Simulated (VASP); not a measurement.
Computed with PBE GGA with D3 dispersion (Becke-Johnson damping), VASP's PBE PAW potentials (set 64) (plane waves; VASP 6.6.1). For the first row: Numerical set-up: 520 eV cut-off, 6×6×3 Γ-centred mesh, Gaussian smearing of 0.050 eV, potentials Mg Sb.

```tsv
system	energy (eV/atom)
Mg$_{3}$Sb$_{2}$ (a-la2o3)	-3.2755
Mg (hcp)	-1.7941
Sb (a7)	-4.6045
```

The references are the elements' solids at the same level; no temperature or zero-point terms are added.  Spin-orbit coupling is left out.

Task: What is the formation energy per atom of Mg₃Sb₂?

Result: The references average (3×(-1.7941) + 2×(-4.6045))/5 = -2.9183 eV, so the formation energy is -3.2755 − (-2.9183) = -0.357 eV/atom.
